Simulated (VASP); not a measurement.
VASP runs on MgTe (space group P6_3mc) share one base input (PBE GGA, plane waves, VASP's PBE PAW potentials (set 64)) and change the settings named in each case.

File KPOINTS:
```
kpoints
0
G
 4 4 3
0 0 0
```

INCAR:
```
ALGO=Normal   ! blocked Davidson
ISIF=2   ! forces and stress, cell fixed
SYSTEM=MgTe
EDIFF=1E-6
NELM=100   ! most electronic steps
ISMEAR=0   ! Gaussian
PREC=Accurate
LREAL=.FALSE.
LCHARG=.FALSE.
LWAVE=.FALSE.
LMAXMIX=4   ! l cut-off of mixed one-centre charges
SIGMA=0.01   ! width (eV)
LASPH=.TRUE.   ! aspherical one-centre terms
GGA=PE   ! PBE
ENCUT=300   ! plane-wave cut-off (eV)
```

POSCAR:
```
MgTe
14.9172720
  0.3085720365   0.0000000000   0.0000000000
 -0.1542859847   0.2672312337   0.0000000000
  0.0000000000   0.0000000000   0.5000000000
Mg Te
2 2
Direct
  0.3333330000   0.6666670000   0.9959900000
  0.6666670000   0.3333330000   0.4959900000
  0.3333330000   0.6666670000   0.3740100000
  0.6666670000   0.3333330000   0.8740100000
```

POTCAR, in this order: Mg Te (PBE.64 set). Program: vasp_std.

```json
[
 {"change": "base run", "E(σ→0) (eV/atom)": "-3.1952", "pressure (GPa)": "0.31"},
 {"change": "GGA = PS", "E(σ→0) (eV/atom)": "[?]", "pressure (GPa)": "[?]"},
 {"change": "GGA_COMPAT = .FALSE., LNONCOLLINEAR = .TRUE., LSORBIT = .TRUE., MAGMOM = 0.0 0.0 0.0 0.0 0.0 0.0 0.0 0.0 0.0 0.0 0.0 0.0, program vasp_ncl", "E(σ→0) (eV/atom)": "-3.2395", "pressure (GPa)": "0.35"},
 {"change": "KPOINTS 3×3×2 Γ-centred mesh", "E(σ→0) (eV/atom)": "-3.1671", "pressure (GPa)": "0.50"}
]
```

Task: Some entries are withheld; supply them.

Result: 
- GGA = PS, E(σ→0) (eV/atom): -3.4380
- GGA = PS, pressure (GPa): -0.76

Energies of different potentials or functionals have different zeros.

The structure comes from a computed database's MgTe entry; how it stands against other phases isn't given here. The cell was not relaxed at this level, its lattice was scaled by up to 2.5 %.
